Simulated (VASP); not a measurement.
These are PBE GGA, VASP's PBE PAW potentials (set 64) (plane waves; VASP 6.6.1) values and carry that method's errors.

VASP input:

**INCAR**
```
ALGO = Normal
DIPOL = 0.5 0.5 0.5
EDIFF = 1E-6
ENCUT = 450
GGA = PE
IDIPOL = 3
ISMEAR = 0
LASPH = .TRUE.
LCHARG = .FALSE.
LDIPOL = .TRUE.
LMAXMIX = 4
LORBIT = 11
LREAL = Auto
LVHAR = .TRUE.
LWAVE = .FALSE.
NELM = 100
NELMIN = 4
PREC = Normal
SIGMA = 0.05
SYMPREC = 1E-4
SYSTEM = Ge(100) bare
```

KPOINTS:
```
Automatic mesh
0
Gamma
4 4 1
0 0 0
```

File POSCAR:
```
Ge(100) bare
8.145870
  1.0000000000   0.0000000000   0.0000000000
  0.0000000000   1.0000000000   0.0000000000
  0.0000000000   0.0000000000   3.2347680481
Ge H
32 8
Cart
  0.0000000000   0.0011818128   1.0390214266
  0.2500000000   1.0000000000   1.2108574622
  0.2497782491   0.2455633107   1.3921431671
  0.0000000000   0.2394547778   1.5699418930
  0.0000000000   0.9953922757   1.7606013894
  0.2500000000   1.0000000000   1.9432712467
  0.2321849165   0.2616583163   2.1088453733
  0.0000000000   0.3297650706   2.3124662905
  0.0000000000   0.5001947152   1.0449575757
  0.2500000000   0.5000000000   1.2192789304
  0.2502217509   0.7544366893   1.3921431671
  0.0000000000   0.7533674652   1.5689382927
  0.0000000000   0.4962213827   1.7327107593
  0.2500000000   0.5000000000   1.9083987864
  0.2678150835   0.7383416837   2.1088453733
  0.0000000000   0.6259387104   2.2032343959
  0.5000000000   0.9988181872   1.0390214266
  0.7500000000   1.0000000000   1.2108574622
  0.7502217509   0.2455633107   1.3921431671
  0.5000000000   0.2466325348   1.5689382927
  0.5000000000   0.0046077243   1.7606013894
  0.7500000000   1.0000000000   1.9432712467
  0.7678150835   0.2616583163   2.1088453733
  0.5000000000   0.3740612896   2.2032343959
  0.5000000000   0.4998052848   1.0449575757
  0.7500000000   0.5000000000   1.2192789304
  0.7497782491   0.7544366893   1.3921431671
  0.5000000000   0.7605452222   1.5699418930
  0.5000000000   0.5037786173   1.7327107593
  0.7500000000   0.5000000000   1.9083987864
  0.7321849165   0.7383416837   2.1088453733
  0.5000000000   0.6702349294   2.3124662905
  0.0000000000   0.1514082868   0.9221945380
  0.0000000000   0.8497594474   0.9234621504
  0.0000000000   0.6512263724   0.9290654861
  0.0000000000   0.3495342474   0.9286183755
  0.5000000000   0.1502405526   0.9234621504
  0.5000000000   0.8485917132   0.9221945380
  0.5000000000   0.6504657526   0.9286183755
  0.5000000000   0.3487736276   0.9290654861
```

POTCAR, in this order: Ge H (PBE.64 set). Program: vasp_std. Read from the step before: WAVECAR.

Output

**OSZICAR**
```
       N       E                     dE             d eps       ncg     rms          rms(c)
DAV:   1    -0.164909411765E+03   -0.16491E+03   -0.69251E-06  1875   0.922E-03    0.228E-03
DAV:   2    -0.164909410545E+03    0.12200E-05   -0.26387E-06  1464   0.626E-03    0.838E-04
DAV:   3    -0.164909410359E+03    0.18598E-06   -0.65199E-07  1236   0.354E-03    0.622E-04
DAV:   4    -0.164909410362E+03   -0.26726E-08   -0.48344E-07   983   0.210E-03
   1 F= -.16490941E+03 E0= -.16490808E+03  d E =-.265608E-02
```

OUTCAR:
```
------------------------ aborting loop because EDIFF is reached ----------------------------------------
  FORCE on cell =-STRESS in cart. coord.  units (eV):
  Direction    XX          YY          ZZ          XY          YZ          ZX
  --------------------------------------------------------------------------------------
  Total       -0.1140202      6.4950371     -0.3186811      0.0000000      0.0000000      0.0000000
  in kB       -0.1044808      5.9516399     -0.2920192      0.0000000      0.0000000      0.0000000
  external PRESSURE =       1.8517133 kB  Pullay stress =       0.0000000 kB
  volume of cell :     1748.46
      direct lattice vectors                 reciprocal lattice vectors
     8.145870000  0.000000000  0.000000000     0.122761596  0.000000000  0.000000000
     0.000000000  8.145870000  0.000000000     0.000000000  0.122761596  0.000000000
     0.000000000  0.000000000 26.350000000     0.000000000  0.000000000  0.037950664
 POSITION                                       TOTAL-FORCE (eV/Angst)
 -----------------------------------------------------------------------------------
      0.00000      0.00963      8.46373         0.000000      0.002588     -0.020328
      2.03647      0.00000      9.86349         0.000000      0.000000     -0.014749
      2.03466      2.00033     11.34022         0.003967      0.007794     -0.002995
      0.00000      1.95057     12.78854         0.000000      0.012965     -0.003139
      0.00000      8.10834     14.34163         0.000000     -0.004697     -0.000982
      2.03647      0.00000     15.82963         0.000000      0.000000     -0.012697
      1.89135      2.13143     17.17838        -0.002547     -0.002910      0.009750
      0.00000      2.68622     18.83705         0.000000      0.008709      0.000671
      0.00000      4.07452      8.51209         0.000000     -0.003459      0.020127
      2.03647      4.07294      9.93209         0.000000      0.000000      0.005485
      2.03827      6.14554     11.34022        -0.003967     -0.007794     -0.002995
      0.00000      6.13683     12.78037         0.000000      0.025497      0.005579
      0.00000      4.04215     14.11444         0.000000      0.001390      0.007279
      2.03647      4.07294     15.54557         0.000000      0.000000      0.006261
      2.18159      6.01444     17.17838         0.002547      0.002910      0.009750
      0.00000      5.09882     17.94726         0.000000      0.009981      0.014691
      4.07294      8.13624      8.46373         0.000000     -0.002588     -0.020328
      6.10940      0.00000      9.86349         0.000000      0.000000     -0.014749
      6.11121      2.00033     11.34022        -0.003967      0.007794     -0.002995
      4.07294      2.00904     12.78037         0.000000     -0.025497      0.005579
      4.07294      0.03753     14.34163         0.000000      0.004697     -0.000982
      6.10940      0.00000     15.82963         0.000000      0.000000     -0.012697
      6.25452      2.13143     17.17838         0.002547     -0.002910      0.009750
      4.07294      3.04705     17.94726         0.000000     -0.009981      0.014691
      4.07294      4.07135      8.51209         0.000000      0.003459      0.020127
      6.10940      4.07294      9.93209         0.000000      0.000000      0.005485
      6.10760      6.14554     11.34022         0.003967     -0.007794     -0.002995
      4.07294      6.19530     12.78854         0.000000     -0.012965     -0.003139
      4.07294      4.10372     14.11444         0.000000     -0.001390      0.007279
      6.10940      4.07294     15.54557         0.000000      0.000000      0.006261
      5.96428      6.01444     17.17838        -0.002547      0.002910      0.009750
      4.07294      5.45965     18.83705         0.000000     -0.008709      0.000671
      0.00000      1.23335      7.51208         0.000000      0.006926     -0.016666
      0.00000      6.92203      7.52240         0.000000      0.002453     -0.012053
      0.00000      5.30481      7.56805         0.000000      0.009339      0.002380
      0.00000      2.84726      7.56440         0.000000     -0.003318      0.004632
      4.07294      1.22384      7.52240         0.000000     -0.002453     -0.012053
      4.07294      6.91252      7.51208         0.000000     -0.006926     -0.016666
      4.07294      5.29861      7.56440         0.000000      0.003318      0.004632
      4.07294      2.84106      7.56805         0.000000     -0.009339      0.002380
 -----------------------------------------------------------------------------------
    total drift:                                0.000000     -0.000000     -0.244204
  FREE ENERGIE OF THE ION-ELECTRON SYSTEM (eV)
  ---------------------------------------------------
  free  energy   TOTEN  =      -164.9094103619 eV

  energy  without entropy=     -164.9067542809  energy(sigma->0) =     -164.90808232

 total charge

# of ion       s       p       d       tot
------------------------------------------
    1        1.103   1.367   0.081   2.551
    2        1.122   1.243   0.054   2.419
    3        1.131   1.208   0.055   2.393
    4        1.134   1.204   0.054   2.391
    5        1.139   1.175   0.051   2.365
    6        1.140   1.159   0.052   2.352
    7        1.150   1.159   0.051   2.361
    8        1.251   0.976   0.037   2.264
    9        1.103   1.363   0.080   2.546
   10        1.124   1.224   0.052   2.400
   11        1.131   1.208   0.055   2.393
   12        1.134   1.203   0.055   2.392
   13        1.138   1.214   0.057   2.409
   14        1.146   1.180   0.058   2.383
   15        1.150   1.159   0.051   2.361
   16        1.203   1.042   0.042   2.287
   17        1.103   1.367   0.081   2.551
   18        1.122   1.243   0.054   2.419
   19        1.131   1.208   0.055   2.393
   20        1.134   1.203   0.055   2.392
   21        1.139   1.175   0.051   2.365
   22        1.140   1.159   0.052   2.352
   23        1.150   1.159   0.051   2.361
   24        1.203   1.042   0.042   2.287
   25        1.103   1.363   0.080   2.546
   26        1.124   1.224   0.052   2.400
   27        1.131   1.208   0.055   2.393
   28        1.134   1.204   0.054   2.391
   29        1.138   1.214   0.057   2.409
   30        1.146   1.180   0.058   2.383
   31        1.150   1.159   0.051   2.361
   32        1.251   0.976   0.037   2.264
   33        0.538   0.014   0.000   0.552
   34        0.538   0.014   0.000   0.551
   35        0.537   0.014   0.000   0.551
   36        0.537   0.014   0.000   0.551
   37        0.538   0.014   0.000   0.551
   38        0.538   0.014   0.000   0.552
   39        0.537   0.014   0.000   0.551
   40        0.537   0.014   0.000   0.551
--------------------------------------------------
tot         40.896  38.281   1.769  80.945
```
(Selected blocks of OUTCAR.)

The cell is a thin slab with vacuum, built from Ge (diamond).
